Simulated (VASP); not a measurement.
# Na2Sc (P-3m1) in VASP: further runs

The runs below take Na2Sc through relaxation of cell and atoms, with PBE, RPBE.

All numbers are computed with VASP 6.6.1; they aren't measurements. Logs are shortened: lines on timing, memory, paths and dates and some standing lists are left out, and cuts for length are marked.

### 1 The structure

Symmetry: P-3m1, No. 164, trigonal system. Conventional cell: a = 3.373 Å, b = 3.373 Å, c = 5.630 Å, α = 90.00°, β = 90.00°, γ = 120.00°. Na (site symmetry 3m) is surrounded by 3 Sc at 2.40 Å. Sc (site symmetry -3m) has 6 Na at 2.40 Å as nearest neighbours.

The cell was built by a generator and needn't be a form met in nature.

### 2 Relaxation of cell and atoms, PBE

Contents of INCAR:

```
SYSTEM = Na2Sc
  ALGO = Fast
  EDIFF = 1E-6
  EDIFFG = -0.005
  ENCUT = 600
  GGA = PE
  IBRION = 2
  ISIF = 3
  ISMEAR = 1
  LASPH = .True.
  LCHARG = .False.
  LREAL = .False.
  LWAVE = .False.
  NELM = 80
  NSW = 40
  PREC = Accurate
  SIGMA = 0.1
```

Contents of KPOINTS:

```
k-points
0
Gamma
  9 9 5
  0 0 0
```

Contents of POSCAR:

```
Na2Sc
1.0
    3.3730850600      0.0000000000      0.0000000000
   -1.6865425300      2.9211773500      0.0000000000
    0.0000000000      0.0000000000      5.6300470300
Na Sc
2 1
Direct
    0.3333333300      0.6666666700      0.2500000000
    0.6666666700      0.3333333300      0.7500000000
    0.0000000000      0.0000000000      0.0000000000
```

Potentials or basis: VASP PAW PBE potentials, release 64 (Na_pv, Sc_sv).

Command:

```bash
cat potpaw_PBE.64/Na_pv/POTCAR potpaw_PBE.64/Sc_sv/POTCAR > POTCAR
mpirun -np 1 vasp_std > vasp.out
```

OUTCAR:

```text
SYSTEM = Na2Sc
   EDIFF = 1E-6
   EDIFFG = -0.005
   ENCUT = 600
   GGA = PE
   IBRION = 2
   ISIF = 3
   ISMEAR = 1
   LASPH = .True.
   LREAL = .False.
   NELM = 80
   NSW = 40
   PREC = Accurate

 ion  position               nearest neighbor table
   1  0.333  0.667  0.250-   3 2.40   3 2.40   3 2.40
   2  0.667  0.333  0.750-   3 2.40   3 2.40   3 2.40
   3  0.000  0.000  0.000-   1 2.40   2 2.40   1 2.40   2 2.40   2 2.40   1 2.40

  LATTYP: Found a hexagonal cell.
 ALAT       =     3.3730850600
 C/A-ratio  =     1.6691091182

  Lattice vectors:

 A1 = (   3.3730850600,   0.0000000000,   0.0000000000)
 A2 = (  -1.6865425300,   2.9211773500,   0.0000000000)
 A3 = (   0.0000000000,   0.0000000000,   5.6300470300)

Analysis of symmetry for initial positions (statically):
=====================================================================
 Subroutine PRICEL returns:
 Original cell was already a primitive cell.

 Routine SETGRP: Setting up the symmetry group for a
 hexagonal supercell.

 Subroutine GETGRP returns: Found 12 space group operations
 (whereof 12 operations were pure point group operations)
 out of a pool of 24 trial point group operations.

The static configuration has the point symmetry D_3d.

Analysis of symmetry for dynamics (positions and initial velocities):
=====================================================================
 Subroutine PRICEL returns:
 Original cell was already a primitive cell.

 Routine SETGRP: Setting up the symmetry group for a
 hexagonal supercell.

 Subroutine GETGRP returns: Found 12 space group operations
 (whereof 12 operations were pure point group operations)
 out of a pool of 24 trial point group operations.

The dynamic configuration has the point symmetry D_3d.

 Subroutine INISYM returns: Found 12 space group operations
 (whereof 12 operations are pure point group operations),
 and found     1 'primitive' translations

----------------------------------------------------------------------------------------

                                     Primitive cell

  volume of cell :      55.4750

  direct lattice vectors                    reciprocal lattice vectors
     3.373085060  0.000000000  0.000000000     0.296464507  0.171163863  0.000000000
    -1.686542530  2.921177350  0.000000000     0.000000000  0.342327726  0.000000000
     0.000000000  0.000000000  5.630047030     0.000000000  0.000000000  0.177618410

  length of vectors
     3.373085060  3.373085059  5.630047030     0.342327726  0.342327726  0.177618410

  position of ions in fractional coordinates (direct lattice)
     0.333333330  0.666666670  0.250000000
     0.666666670  0.333333330  0.750000000
     0.000000000  0.000000000  0.000000000

  ion indices of the primitive-cell ions
   primitive index   ion index
                 1           1
                 2           2
                 3           3

----------------------------------------------------------------------------------------

 KPOINTS: k-points

Automatic generation of k-mesh.
 Grid dimensions read from file:
 generate k-points for:    9    9    5

 Generating k-lattice:

  Cartesian coordinates                     Fractional coordinates (reciprocal lattice)
     0.032940501  0.019018207  0.000000000     0.111111111 -0.000000000  0.000000000
     0.000000000  0.038036414  0.000000000     0.000000000  0.111111111  0.000000000
     0.000000000  0.000000000  0.035523682     0.000000000  0.000000000  0.200000000

  Length of vectors
     0.038036414  0.038036414  0.035523682

  Shift w.r.t. Gamma in fractional coordinates (k-lattice)
     0.000000000  0.000000000  0.000000000

 Subroutine IBZKPT returns following result:
 ===========================================

 Found     50 irreducible k-points:

 Following reciprocal coordinates:
            Coordinates               Weight
  0.000000  0.000000  0.000000      1.000000
  0.111111 -0.000000  0.000000      6.000000
  0.222222 -0.000000  0.000000      6.000000
  0.333333  0.000000  0.000000      6.000000
  0.444444 -0.000000  0.000000      6.000000
  0.111111  0.111111  0.000000      6.000000
[... 16 lines left out ...]
  0.222222  0.111111  0.200000     12.000000
 -0.111111  0.333333  0.200000     12.000000
 [... further k-points ...]
   k-points           NKPTS =     50   k-points in BZ     NKDIM =     50   number of bands    NBANDS=     16
   number of dos      NEDOS =    301   number of ions     NIONS =      3
   total plane-waves  NPLWV =  37632
   dimension x,y,z NGX =    28 NGY =   28 NGZ =   48
   dimension x,y,z NGXF=    56 NGYF=   56 NGZF=   96
   ions per type =               2   1
   NGX,Y,Z   is equivalent  to a cutoff of  13.80, 13.80, 14.17 a.u.
   NGXF,Y,Z  is equivalent  to a cutoff of  27.60, 27.60, 28.35 a.u.
 SYSTEM =  Na2Sc
   PREC   = accura    normal or accurate (medium, high low for compatibility)
   ISTART =      0    job   : 0-new  1-cont  2-samecut
   ICHARG =      2    charge: 1-file 2-atom 10-const
   ISPIN  =      1    spin polarized calculation?
   LNONCOLLINEAR =      F non collinear calculations
   LSORBIT =      F    spin-orbit coupling
   LASPH  =      T    aspherical Exc in radial PAW
   ENCUT  =  600.0 eV  44.10 Ry    6.64 a.u.   6.74  6.74 11.24*2*pi/ulx,y,z
   NELM   =     80;   NELMIN=  2; NELMDL= -5     # of ELM steps
   EDIFF  = 0.1E-05   stopping-criterion for ELM
   LREAL  =      F    real-space projection
   EDIFFG = -.5E-02   stopping-criterion for IOM
   NSW    =     40    number of steps for IOM
   IBRION =      2    ionic relax: 0-MD 1-quasi-New 2-CG
   NFREE  =      1    steps in history (QN), initial steepest desc. (CG)
   ISIF   =      3    stress and relaxation
   ISYM   =      2    0-nonsym 1-usesym 2-fastsym
   POTIM  = 0.5000    time-step for ionic-motion
   TEBEG  =    0.0;   TEEND  =   0.0 temperature during run
   PSTRESS=    0.0 pullay stress
   NELECT =      25.0000    total number of electrons
   NUPDOWN=      -1.0000    fix difference up-down
   EMIN   =  10.00;   EMAX   =-10.00  energy-range for DOS
   EFERMI =   0.00;   METHOD = LEGACY
   ISMEAR =     1;   SIGMA  =   0.10  broadening in eV -4-tet -1-fermi 0-gaus
   EFERMI_NEDOS =   21; number of points for ismear=-14 and -15
   IALGO  =     68    algorithm
   IMIX   =      4    mixing-type and parameters
     AMIX     =   0.40;   BMIX     =  1.00
     AMIX_MAG =   1.60;   BMIX_MAG =  1.00
  volume/ion in A,a.u.               =      18.49       124.79
  Fermi-wavevector in a.u.,A,eV,Ry     =   1.255131  2.371854 21.433993  1.575354
  Thomas-Fermi vector in A             =   2.388903
   LORBIT       =      0    0 simple, 1 ext, 2 COOP (PROOUT), +10 PAW based schemes
   GGA     = PE    functional components
   LHFCALC =     F    Hartree Fock is set to
   AEXX    =    0.0000 exact exchange contribution
   IVDW    =     0    specifies the selected vdW correction
   LEPSILON=     F    determine dielectric tensor
   LRPA    =     F    only Hartree local field effects (RPA)
 conjugate gradient relaxation of ions
 non-spin polarized calculation
 RMM-DIIS sequential band-by-band and
 Methfessel and Paxton  Order N= 1 SIGMA  =   0.10
  energy-cutoff  :      600.00
  volume of cell :       55.47
 maximum number of plane-waves:      1865
 NGX is ok and might be reduce to    28
   NGX = 13   NGY = 13   NGZ = 23

--------------------------------------- Ionic step        1  -------------------------------------------

 number of electron      24.9999999 magnetization

 Free energy of the ion-electron system (eV)
  ---------------------------------------------------
  ext. energy  EPLUGINS =         0.00000000
  ---------------------------------------------------
  free energy    TOTEN  =        -2.89354080 eV

  energy without entropy =       -2.89387077  energy(sigma->0) =       -2.89365079

 E-fermi :   3.8663     XC(G=0):  -9.3697

 val. band max:        3.8633715026   @ k =   0.0000   0.1111   0.2000
 cond. band min:       3.8687442808   @ k =   0.0000   0.0000   0.2000
 fundamental gap:      0.0053727782
 Fermi energy:         3.8662733594

 k-point     1 :       0.0000    0.0000    0.0000
  band No.  band energies     occupation
      1     -45.6999      2.00000
      2     -24.6730      2.00000
      3     -24.3054      2.00000
      4     -24.3054      2.00000
      5     -21.4175      2.00000
      6     -21.3735      2.00000
[... 8 lines left out ...]
     15       4.7498     -0.00000
     16       5.7922     -0.00000
[... 420 lines left out ...]
  band No.  band energies     occupation
      1     -45.6827      2.00000
      2     -24.6897      2.00000
      3     -24.4969      2.00000
      4     -24.3775      2.00000
      5     -21.4089      2.00000
      6     -21.3943      2.00000
[... 8 lines left out ...]
     15       5.5370     -0.00000
     16       6.0512      0.00000

 [... further k-points ...]
[... 5 lines left out ...]
  --------------------------------------------------------------------------------------
  -------------------------------------------------------------------------------------
  Total        9.7978296      9.7978296     10.8711546      0.0000000      0.0000000      0.0000000
  in kB      282.9718431    282.9718429    313.9706226      0.0000000      0.0000000      0.0000000
  external PRESSURE =     293.3047695 kB  Pullay stress =       0.0000000 kB
[... 92 lines left out ...]
  FREE ENERGIE OF THE ION-ELECTRON SYSTEM (eV)
  ---------------------------------------------------
  free  energy   TOTEN  =        -6.8798105074 eV

  energy  without entropy=       -6.8803899658  energy(sigma->0) =       -6.88000366

[... ionic steps 4 to 19 ...]

--------------------------------------- Ionic step       20  -------------------------------------------

 number of electron      24.9999976 magnetization

------------------------ aborting loop because EDIFF is reached ----------------------------------------

  FORCE on cell =-STRESS in cart. coord.  units (eV):
  Direction    XX          YY          ZZ          XY          YZ          ZX
  --------------------------------------------------------------------------------------
  -------------------------------------------------------------------------------------
  Total       -0.0736895     -0.0736895     -0.0522108      0.0000000     -0.0000000     -0.0000000
  in kB       -1.3324508     -1.3324508     -0.9440745      0.0000000     -0.0000000     -0.0000000
  external PRESSURE =      -1.2029921 kB  Pullay stress =       0.0000000 kB
[... 59 lines left out ...]
  energy  without entropy=       -8.0636513019  energy(sigma->0) =       -8.06612932

--------------------------------------- Ionic step       22  -------------------------------------------

 number of electron      24.9999977 magnetization

 Free energy of the ion-electron system (eV)
  ---------------------------------------------------
  ext. energy  EPLUGINS =         0.00000000
  ---------------------------------------------------
  free energy    TOTEN  =        -8.06760299 eV

  energy without entropy =       -8.06387337  energy(sigma->0) =       -8.06635978

 E-fermi :   1.6415     XC(G=0):  -7.8216

 val. band max:        1.6388628296   @ k =   0.3333   0.2222   0.0000
 cond. band min:       1.6587784394   @ k =  -0.2222  -0.4444   0.2000
 fundamental gap:      0.0199156098
 Fermi energy:         1.6414814927

 k-point     1 :       0.0000    0.0000    0.0000
  band No.  band energies     occupation
      1     -48.4407      2.00000
      2     -27.1203      2.00000
      3     -26.9194      2.00000
      4     -26.9194      2.00000
      5     -22.8989      2.00000
      6     -22.8742      2.00000
[... 8 lines left out ...]
     15       2.9587     -0.00000
     16       2.9587     -0.00000
[... 420 lines left out ...]
  band No.  band energies     occupation
      1     -48.4247      2.00000
      2     -27.1014      2.00000
      3     -27.0454      2.00000
      4     -26.9583      2.00000
      5     -22.9172      2.00000
      6     -22.9157      2.00000
[... 8 lines left out ...]
     15       2.5238     -0.00000
     16       3.5647     -0.00000

 [... further k-points ...]
[... 5 lines left out ...]
  --------------------------------------------------------------------------------------
  -------------------------------------------------------------------------------------
  Total        0.0040974      0.0040974     -0.0021793     -0.0000000      0.0000000      0.0000000
  in kB        0.0744808      0.0744808     -0.0396145     -0.0000000      0.0000000      0.0000000
  external PRESSURE =       0.0364490 kB  Pullay stress =       0.0000000 kB
[... 18 lines left out ...]
  FREE ENERGIE OF THE ION-ELECTRON SYSTEM (eV)
  ---------------------------------------------------
  free  energy   TOTEN  =        -8.0676029900 eV

  energy  without entropy=       -8.0638733713  energy(sigma->0) =       -8.06635978

 reached required accuracy - stopping structural energy minimisation
```

Run time: 16 min. Hardware: 1 thread of Intel Xeon Platinum 8488C (Sapphire Rapids), shared host; peak memory 0.22 GiB.

What came out:

- Free energy: -8.0676 eV
- Relaxed volume: 29.38 Å³/atom
- Relaxed cell: a = 3.379 Å, b = 3.379 Å, c = 8.914 Å, α = 90.00°, β = 90.00°, γ = 120.00°
- Space group after relaxing (to 0.05 Å): P-3m1 (No. 164)
- Energy gained by relaxing: 1724.7 meV/atom
- Ionic steps: 22
- Pressure after relaxing: 0.0 GPa
- Largest force after relaxing: 0.003 eV/Å
- Band gap on the k mesh: none (metal or under the smearing width)

Forces on the atoms (eV/Å):
```
Na   0.000  0.000 -0.003
Na   0.000  0.000  0.003
Sc   0.000  0.000  0.000
```

The path:
| step | energy change (eV) | largest force (eV/Å) | pressure (GPa) | volume (Å³) |
| --- | --- | --- | --- | --- |
| 1 | 0.0000 | 3.9643 | 29.33 | 55.47 |
| 2 | -3.6958 | 1.3620 | 3.66 | 87.33 |
| 3 | -3.9863 | 0.8639 | 0.49 | 99.32 |
| 4 | -3.4488 | 0.0855 | -2.06 | 126.50 |
| 5 | -4.0443 | 0.5220 | -1.18 | 110.12 |
| 6 | -4.0461 | 0.5888 | -0.82 | 107.60 |
| 7 | -4.2852 | 0.4858 | -1.15 | 106.18 |
| 8 | -4.9156 | 0.1015 | -1.64 | 100.06 |
| 9 | -4.4762 | 0.3712 | 0.78 | 81.30 |
| 10 | -5.0965 | 0.1208 | -1.61 | 96.06 |
| 11 | -5.1287 | 0.2021 | -1.37 | 93.60 |
| 12 | -5.1270 | 0.1840 | -1.45 | 94.14 |
| 13 | -5.1596 | 0.1372 | 0.48 | 85.52 |
| 14 | -5.1621 | 0.1503 | 0.04 | 87.23 |
| 15 | -5.1664 | 0.1093 | 0.06 | 87.26 |
| 16 | -5.1696 | 0.0649 | 0.12 | 87.29 |
| 17 | -5.1678 | 0.0299 | 0.24 | 87.34 |
| 18 | -5.1702 | 0.0452 | 0.16 | 87.30 |
| 19 | -5.1732 | 0.0228 | 0.00 | 88.03 |
| 20 | -5.1738 | 0.0106 | -0.12 | 88.61 |
| 21 | -5.1738 | 0.0149 | -0.10 | 88.57 |
| 22 | -5.1741 | 0.0034 | 0.00 | 88.14 |

Final structure:
```cif
data_structure
_symmetry_space_group_name_H-M 'P 1'
_symmetry_Int_Tables_number 1
_cell_length_a 3.3789
_cell_length_b 3.3789
_cell_length_c 8.9142
_cell_angle_alpha 90.000
_cell_angle_beta 90.000
_cell_angle_gamma 120.000
_cell_volume 88.14
loop_
_atom_site_label
_atom_site_type_symbol
_atom_site_fract_x
_atom_site_fract_y
_atom_site_fract_z
_atom_site_occupancy
Na1 Na 0.33333 0.66667 0.32384 1
Na2 Na 0.66667 0.33333 0.67616 1
Sc1 Sc 0.00000 0.00000 0.00000 1
```

Caveat: the volume moved by over 15 % at a fixed basis, so the end points are rough.

### 3 Relaxation of cell and atoms, RPBE

Contents of INCAR:

```
  ALGO = Normal
  EDIFF = 1E-6
  EDIFFG = -0.02
  ENCUT = 600
  GGA = RP
  IBRION = 2
  ISIF = 3
  ISMEAR = 1
  LASPH = T
  LCHARG = F
  LREAL = F
  LWAVE = F
  NELM = 100
  NSW = 60
  PREC = Accurate
  SIGMA = 0.1
```

Contents of KPOINTS:

```
k-points
0
Gamma
  9 9 5
```

POSCAR is that of step 2.

Potentials or basis: VASP PAW PBE potentials, release 64 (Na_pv, Sc_sv).

Command:

```bash
cat potpaw_PBE.64/Na_pv/POTCAR potpaw_PBE.64/Sc_sv/POTCAR > POTCAR
mpirun -np 1 vasp_std > vasp.out
```

Run time: 6.9 min. Hardware: 1 thread of Intel Xeon Platinum 8488C (Sapphire Rapids), shared host; peak memory 0.22 GiB.

It converged, with:

* Free energy: -7.5077 eV
* Relaxed volume: 30.80 Å³/atom
* Relaxed cell: a = 3.437 Å, b = 3.437 Å, c = 9.030 Å, α = 90.00°, β = 90.00°, γ = 120.00°
* Space group after relaxing (to 0.05 Å): P-3m1 (No. 164)
* Energy gained by relaxing: 1853.9 meV/atom
* Ionic steps: 20
* Pressure after relaxing: 0.0 GPa
* Largest force after relaxing: 0.007 eV/Å
* Band gap on the k mesh: none (metal or under the smearing width)

Forces on the atoms (eV/Å):
```
Na   0.000  0.000 -0.007
Na   0.000  0.000  0.007
Sc   0.000  0.000  0.000
```

Step by step:
| step | energy change (eV) | largest force (eV/Å) | pressure (GPa) | volume (Å³) |
| --- | --- | --- | --- | --- |
| 1 | 0.0000 | 4.0953 | 31.53 | 55.47 |
| 2 | -4.1014 | 1.3340 | 3.80 | 90.12 |
| 3 | -4.4038 | 0.8513 | 0.73 | 102.64 |
| 4 | -4.3587 | 0.1863 | -2.07 | 131.08 |
| 5 | -4.4736 | 0.5047 | -0.93 | 114.52 |
| 6 | -4.4742 | 0.5545 | -0.71 | 112.55 |
| 7 | -4.6960 | 0.4589 | -1.01 | 111.25 |
| 8 | -5.2906 | 0.1017 | -1.47 | 105.50 |
| 9 | -5.0022 | 0.3299 | -0.39 | 87.40 |
| 10 | -5.4812 | 0.1152 | -1.50 | 101.28 |
| 11 | -5.5154 | 0.1888 | -1.38 | 98.70 |
| 12 | -5.5135 | 0.1751 | -1.41 | 99.26 |
| 13 | -5.5480 | 0.1319 | 0.50 | 89.75 |
| 14 | -5.5509 | 0.1423 | 0.01 | 91.71 |
| 15 | -5.5549 | 0.1096 | 0.06 | 91.73 |
| 16 | -5.5581 | 0.0504 | 0.12 | 91.76 |
| 17 | -5.5608 | 0.0327 | -0.02 | 92.42 |
| 18 | -5.5614 | 0.0233 | -0.11 | 92.83 |
| 19 | -5.5614 | 0.0219 | -0.11 | 92.88 |
| 20 | -5.5617 | 0.0070 | 0.00 | 92.40 |

Final structure:
```
Na Sc
1.0
     3.43746    0.00000    0.00000
    -1.71873    2.97693    0.00000
     0.00000    0.00000    9.02956
Na Sc
2 1
Direct
  0.33333 0.66667 0.32422
  0.66667 0.33333 0.67578
  0.00000 0.00000 0.00000
```

Levels at points of the mesh, in eV from the Fermi level:
```tsv
k point	band 9	band 10	band 11	band 12	band 13	band 14	band 15	band 16
(0.00, 0.00, 0.00)	-24.53	-24.53	-4.20	-2.31	-1.91	0.37	1.27	1.27
```

Caveat: the volume moved by over 15 % at a fixed basis, so the end points are rough; the PAW data sets were made with another functional, which shifts forces and pressure a little.

### 4 For comparison

An earlier run on the cell as given: functional PBE; potentials or basis VASP PAW PBE potentials, release 64 (Na_pv, Sc_sv); cutoff 520 eV; k mesh 9 × 9 × 5; occupations fermi-dirac, width 0.05 eV; no spin polarisation.

- Pressure: 29.5 GPa
- Largest force: 3.978 eV/Å
- Band gap on the k mesh: none (metal or under the smearing width)

### 5 The runs side by side

| task | level | cell | cutoff (eV) | smearing | gap on the mesh (eV) | pressure (GPa) | relaxed volume (Å³/atom) | largest force (eV/Å) |
| --- | --- | --- | --- | --- | --- | --- | --- | --- |
| relaxation of cell and atoms | PBE | relaxed | 600 | methfessel-paxton 0.1 eV | none | 0.0 | 29.38 | - |
| relaxation of cell and atoms | RPBE | relaxed | 600 | methfessel-paxton 0.1 eV | none | 0.0 | 30.80 | 0.01 |
| single point | PBE | as given | 520 | fermi-dirac 0.05 eV | none | 29.5 | - | 3.98 |

Alike in all rows: potentials or basis VASP PAW PBE potentials, release 64 (Na_pv, Sc_sv); no spin polarisation; k mesh 9 × 9 × 5.

Caveats: the volume moved by over 15 % at a fixed basis, so the end points are rough (some runs); the PAW data sets were made with another functional, which shifts forces and pressure a little (some runs); the pressure on the cell as given is tens of GPa (some runs); forces of over 1 eV/Å show positions far from the minimum, so gaps and moduli don't describe the material at rest (some runs).

Absolute energies hang on the potentials; compare differences alone.
